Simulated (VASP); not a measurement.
# Na2Ta3 (P-3m1) in VASP: reference runs

Reference runs on Na2Ta3: the cell as given.

Everything below comes from runs of VASP 6.6.1. Logs are shortened: lines on timing, memory, paths and dates and some standing lists are left out, and cuts for length are marked.

### Step 1. Starting point

It takes space group P-3m1 (No. 164, trigonal). Conventional cell: a = 3.911 Å, b = 3.911 Å, c = 5.956 Å, α = 90.00°, β = 90.00°, γ = 120.00°. Around Na (site symmetry 3m) lie 7 Ta at 2.36 to 2.67 Å. Ta (site symmetry 3m) is surrounded by 4 Na at 2.36 to 2.44 Å. Ta (site symmetry -3m) is surrounded by 6 Na at 2.67 Å.

The cell was built by a generator and needn't be a form met in nature.

### Step 2. Single point, PBE

Input file INCAR:

```
SYSTEM = Na2Ta3
PREC     = Accurate       ! precision mode
ENCUT    = 520            ! plane-wave cutoff, eV
EDIFF    = 1E-7           ! SCF threshold, eV
ISMEAR   = -1             ! smearing method
SIGMA    = 0.05           ! smearing width, eV
LREAL    = .FALSE.        ! projectors in reciprocal space
LASPH    = .TRUE.         ! aspherical terms in the spheres
NELM     = 80             ! most SCF steps
ALGO     = Normal         ! electronic algorithm
ISIF     = 2              ! what is computed and relaxed
LWAVE    = .FALSE.        ! write WAVECAR
LCHARG   = .FALSE.        ! write CHGCAR
GGA      = PE             ! functional
NBANDS   = 32             ! bands
```

Input file KPOINTS:

```
regular mesh
0
G
  8 8 5
  0 0 0
```

Input file POSCAR:

```
Na2Ta3
1.0
    3.9108538700      0.0000000000      0.0000000000
   -1.9554269300      3.3868988000      0.0000000000
    0.0000000000      0.0000000000      5.9564976100
Na Ta
2 3
Direct
    0.6666666700      0.3333333300      0.7613077200
    0.3333333300      0.6666666700      0.2386922800
    0.6666666700      0.3333333300      0.3511116200
    0.3333333300      0.6666666700      0.6488883800
    0.0000000000      0.0000000000      0.0000000000
```

Potentials or basis: VASP PAW PBE potentials, release 64 (Na_pv, Ta_pv).

Launch:

```bash
$ cat potpaw_PBE.64/Na_pv/POTCAR potpaw_PBE.64/Ta_pv/POTCAR > POTCAR
$ mpirun -np 1 vasp_std > vasp.out
```

OUTCAR:

```text
SYSTEM = Na2Ta3
   PREC = Accurate
   ENCUT = 520
   EDIFF = 1E-7
   ISMEAR = -1
   LREAL = .FALSE.
   LASPH = .TRUE.
   NELM = 80
   ISIF = 2
   GGA = PE

 ion  position               nearest neighbor table
   1  0.667  0.333  0.761-   4 2.36   4 2.36   4 2.36   3 2.44   5 2.67   5 2.67   5 2.67
   2  0.333  0.667  0.239-   3 2.36   3 2.36   3 2.36   4 2.44   5 2.67   5 2.67   5 2.67
   3  0.667  0.333  0.351-   2 2.36   2 2.36   2 2.36   1 2.44   4 2.87   4 2.87   4 2.87   5 3.08
                             5 3.08   5 3.08
   4  0.333  0.667  0.649-   1 2.36   1 2.36   1 2.36   2 2.44   3 2.87   3 2.87   3 2.87   5 3.08
                             5 3.08   5 3.08
   5  0.000  0.000  0.000-   1 2.67   2 2.67   2 2.67   1 2.67   1 2.67   2 2.67   3 3.08   4 3.08
                             3 3.08   4 3.08   3 3.08   4 3.08

  LATTYP: Found a hexagonal cell.
 ALAT       =     3.9108538700
 C/A-ratio  =     1.5230683140

  Lattice vectors:

 A1 = (   3.9108538700,   0.0000000000,   0.0000000000)
 A2 = (  -1.9554269300,   3.3868988000,   0.0000000000)
 A3 = (   0.0000000000,   0.0000000000,   5.9564976100)

Analysis of symmetry for initial positions (statically):
=====================================================================
 Subroutine PRICEL returns:
 Original cell was already a primitive cell.

 Routine SETGRP: Setting up the symmetry group for a
 hexagonal supercell.

 Subroutine GETGRP returns: Found 12 space group operations
 (whereof 12 operations were pure point group operations)
 out of a pool of 24 trial point group operations.

The static configuration has the point symmetry D_3d.

Analysis of symmetry for dynamics (positions and initial velocities):
=====================================================================
 Subroutine PRICEL returns:
 Original cell was already a primitive cell.

 Routine SETGRP: Setting up the symmetry group for a
 hexagonal supercell.

 Subroutine GETGRP returns: Found 12 space group operations
 (whereof 12 operations were pure point group operations)
 out of a pool of 24 trial point group operations.

The dynamic configuration has the point symmetry D_3d.

 Subroutine INISYM returns: Found 12 space group operations
 (whereof 12 operations are pure point group operations),
 and found     1 'primitive' translations

----------------------------------------------------------------------------------------

                                     Primitive cell

  volume of cell :      78.8978

  direct lattice vectors                    reciprocal lattice vectors
     3.910853870  0.000000000  0.000000000     0.255698636  0.147627676  0.000000000
    -1.955426930  3.386898800  0.000000000     0.000000000  0.295255353  0.000000000
     0.000000000  0.000000000  5.956497610     0.000000000  0.000000000  0.167883892

  length of vectors
     3.910853870  3.910853866  5.956497610     0.295255352  0.295255353  0.167883892

  position of ions in fractional coordinates (direct lattice)
     0.666666670  0.333333330  0.761307720
     0.333333330  0.666666670  0.238692280
     0.666666670  0.333333330  0.351111620
     0.333333330  0.666666670  0.648888380
     0.000000000  0.000000000  0.000000000

  ion indices of the primitive-cell ions
   primitive index   ion index
                 1           1
                 2           2
                 3           3
                 4           4
                 5           5

----------------------------------------------------------------------------------------

 KPOINTS: regular mesh

Automatic generation of k-mesh.
 Grid dimensions read from file:
 generate k-points for:    8    8    5

 Generating k-lattice:

  Cartesian coordinates                     Fractional coordinates (reciprocal lattice)
     0.031962329  0.018453460  0.000000000     0.125000000  0.000000000  0.000000000
     0.000000000  0.036906919  0.000000000     0.000000000  0.125000000  0.000000000
     0.000000000  0.000000000  0.033576778     0.000000000  0.000000000  0.200000000

  Length of vectors
     0.036906919  0.036906919  0.033576778

  Shift w.r.t. Gamma in fractional coordinates (k-lattice)
     0.000000000  0.000000000  0.000000000

 Subroutine IBZKPT returns following result:
 ===========================================

 Found     40 irreducible k-points:

 Following reciprocal coordinates:
            Coordinates               Weight
  0.000000  0.000000  0.000000      1.000000
  0.125000 -0.000000  0.000000      6.000000
  0.250000 -0.000000  0.000000      6.000000
  0.375000 -0.000000  0.000000      6.000000
  0.500000 -0.000000  0.000000      3.000000
  0.125000  0.125000  0.000000      6.000000
[... 16 lines left out ...]
 -0.125000  0.500000  0.200000     12.000000
  0.250000  0.250000  0.200000     12.000000
 [... further k-points ...]
   k-points           NKPTS =     40   k-points in BZ     NKDIM =     40   number of bands    NBANDS=     32
   number of dos      NEDOS =    301   number of ions     NIONS =      5
   total plane-waves  NPLWV =  43200
   dimension x,y,z NGX =    30 NGY =   30 NGZ =   48
   dimension x,y,z NGXF=    60 NGYF=   60 NGZF=   96
   ions per type =               2   3
   NGX,Y,Z   is equivalent  to a cutoff of  12.75, 12.75, 13.40 a.u.
   NGXF,Y,Z  is equivalent  to a cutoff of  25.51, 25.51, 26.79 a.u.
 SYSTEM =  Na2Ta3
   PREC   = accura    normal or accurate (medium, high low for compatibility)
   ISTART =      0    job   : 0-new  1-cont  2-samecut
   ICHARG =      2    charge: 1-file 2-atom 10-const
   ISPIN  =      1    spin polarized calculation?
   LNONCOLLINEAR =      F non collinear calculations
   LSORBIT =      F    spin-orbit coupling
   LASPH  =      T    aspherical Exc in radial PAW
   ENCUT  =  520.0 eV  38.22 Ry    6.18 a.u.   7.27  7.27 11.08*2*pi/ulx,y,z
   NELM   =     80;   NELMIN=  2; NELMDL= -5     # of ELM steps
   EDIFF  = 0.1E-06   stopping-criterion for ELM
   LREAL  =      F    real-space projection
   EDIFFG = 0.1E-05   stopping-criterion for IOM
   NSW    =      0    number of steps for IOM
   IBRION =     -1    ionic relax: 0-MD 1-quasi-New 2-CG
   NFREE  =      0    steps in history (QN), initial steepest desc. (CG)
   ISIF   =      2    stress and relaxation
   ISYM   =      2    0-nonsym 1-usesym 2-fastsym
   POTIM  = 0.5000    time-step for ionic-motion
   TEBEG  =    0.0;   TEEND  =   0.0 temperature during run
   PSTRESS=    0.0 pullay stress
   NELECT =      47.0000    total number of electrons
   NUPDOWN=      -1.0000    fix difference up-down
   EMIN   =  10.00;   EMAX   =-10.00  energy-range for DOS
   EFERMI =   0.00;   METHOD = LEGACY
   ISMEAR =    -1;   SIGMA  =   0.05  broadening in eV -4-tet -1-fermi 0-gaus
   EFERMI_NEDOS =   21; number of points for ismear=-14 and -15
   IALGO  =     38    algorithm
   IMIX   =      4    mixing-type and parameters
     AMIX     =   0.40;   BMIX     =  1.00
     AMIX_MAG =   1.60;   BMIX_MAG =  1.00
  volume/ion in A,a.u.               =      15.78       106.49
  Fermi-wavevector in a.u.,A,eV,Ry     =   1.377482  2.603063 25.816456  1.897456
  Thomas-Fermi vector in A             =   2.502631
   LORBIT       =      0    0 simple, 1 ext, 2 COOP (PROOUT), +10 PAW based schemes
   GGA     = PE    functional components
   LHFCALC =     F    Hartree Fock is set to
   AEXX    =    0.0000 exact exchange contribution
   IVDW    =     0    specifies the selected vdW correction
   LEPSILON=     F    determine dielectric tensor
   LRPA    =     F    only Hartree local field effects (RPA)
 non-spin polarized calculation
  energy-cutoff  :      520.00
  volume of cell :       78.90
 maximum number of plane-waves:      2153
 NGX is ok and might be reduce to    30
   NGX = 15   NGY = 15   NGZ = 23

 number of electron      47.0000010 magnetization

 Free energy of the ion-electron system (eV)
  ---------------------------------------------------
  ext. energy  EPLUGINS =         0.00000000
  ---------------------------------------------------
  free energy    TOTEN  =       -23.92584988 eV

  energy without entropy =      -23.90485268  energy(sigma->0) =      -23.91535128

 E-fermi :   5.5624     XC(G=0): -11.8581

 val. band max:        5.5470320210   @ k =   0.3750  -0.0000   0.4000
 cond. band min:       5.5869816817   @ k =   0.2500   0.2500   0.0000
 fundamental gap:      0.0399496607
 Fermi energy:         5.5623871977

 k-point     1 :       0.0000    0.0000    0.0000
  band No.  band energies     occupation
      1     -28.9382      2.00000
      2     -28.9382      2.00000
      3     -28.9227      2.00000
      4     -28.9227      2.00000
      5     -28.8915      2.00000
      6     -28.8269      2.00000
[... 24 lines left out ...]
     31       9.0005      0.00000
     32       9.0005      0.00000

 k-point     2 :       0.1250   -0.0000    0.0000
  band No.  band energies     occupation
      1     -29.0116      2.00000
      2     -28.9839      2.00000
      3     -28.9571      2.00000
      4     -28.8849      2.00000
      5     -28.8266      2.00000
      6     -28.7968      2.00000
[... 24 lines left out ...]
     31       8.9316      0.00000
     32       9.1512      0.00000

 k-point     3 :       0.2500   -0.0000    0.0000
  band No.  band energies     occupation
      1     -29.0642      2.00000
      2     -29.0341      2.00000
      3     -29.0138      2.00000
      4     -28.8538      2.00000
      5     -28.8122      2.00000
      6     -28.7681      2.00000
[... 24 lines left out ...]
     31       8.9407      0.00000
     32       9.4521      0.00000

 k-point     4 :       0.3750   -0.0000    0.0000
  band No.  band energies     occupation
      1     -29.0730      2.00000
      2     -29.0705      2.00000
      3     -29.0441      2.00000
      4     -28.8942      2.00000
      5     -28.8365      2.00000
      6     -28.7245      2.00000
[... 654 lines left out ...]
     31       7.8981      0.00000
     32       8.5600      0.00000

 k-point    23 :      -0.1250    0.5000    0.2000
  band No.  band energies     occupation
      1     -29.0948      2.00000
      2     -29.0779      2.00000
      3     -29.0196      2.00000
      4     -28.9169      2.00000
      5     -28.8490      2.00000
      6     -28.7525      2.00000
[... 24 lines left out ...]
     31       8.0883      0.00000
     32       8.2745      0.00000

 k-point    24 :       0.2500    0.2500    0.2000
  band No.  band energies     occupation
      1     -29.1019      2.00000
      2     -29.0332      2.00000
      3     -28.9815      2.00000
      4     -28.9727      2.00000
      5     -28.8669      2.00000
      6     -28.7898      2.00000
[... 24 lines left out ...]
     31       8.3114      0.00000
     32       8.5715      0.00000

 [... further k-points ...]
[... 5 lines left out ...]
  --------------------------------------------------------------------------------------
  -------------------------------------------------------------------------------------
  Total       20.8162005     20.8162005     16.8555410      0.0000000      0.0000000     -0.0000000
  in kB      422.7146150    422.7146145    342.2854978      0.0000006      0.0000000     -0.0000000
  external PRESSURE =     395.9049091 kB  Pullay stress =       0.0000000 kB

 VOLUME and BASIS-vectors are now :
 -----------------------------------------------------------------------------
  energy-cutoff  :      520.00
  volume of cell :       78.90
      direct lattice vectors                 reciprocal lattice vectors
     3.910853870  0.000000000  0.000000000     0.255698636  0.147627676  0.000000000
    -1.955426930  3.386898800  0.000000000     0.000000000  0.295255353  0.000000000
     0.000000000  0.000000000  5.956497610     0.000000000  0.000000000  0.167883892

 POSITION                                       TOTAL-FORCE (eV/Angst)
 -----------------------------------------------------------------------------------
      1.95543      1.12897      4.53473        -0.000000      0.000000      3.523752
     -0.00000      2.25793      1.42177         0.000000      0.000000     -3.523752
      1.95543      1.12897      2.09140         0.000000      0.000000     -0.894528
     -0.00000      2.25793      3.86510        -0.000000      0.000000      0.894528
      0.00000      0.00000      0.00000        -0.000000      0.000000      0.000000
 -----------------------------------------------------------------------------------
    total drift:                               -0.000000      0.000000      0.000000

  FREE ENERGIE OF THE ION-ELECTRON SYSTEM (eV)
  ---------------------------------------------------
  free  energy   TOTEN  =       -23.9258498764 eV

  energy  without entropy=      -23.9048526755  energy(sigma->0) =      -23.91535128
```

Wall time 89 s (1 thread of Intel Xeon Platinum 8259CL at 2.50GHz (Skylake/Cascade Lake), shared host); peak memory 0.24 GiB.

Results:

| Property | Result |
| --- | --- |
| Free energy | -23.9258 eV |
| Pressure | 39.6 GPa |
| Largest force | 3.524 eV/Å |
| Band gap on the k mesh | none (metal or under the smearing width) |

Forces in eV/Å, atoms in the order of the input:
```
Na   0.000  0.000  3.524
Na   0.000  0.000 -3.524
Ta   0.000  0.000 -0.895
Ta   0.000  0.000  0.895
Ta   0.000  0.000  0.000
```

Caveat: the pressure on the cell as given is tens of GPa; forces of over 1 eV/Å show positions far from the minimum, so gaps and moduli don't describe the material at rest.
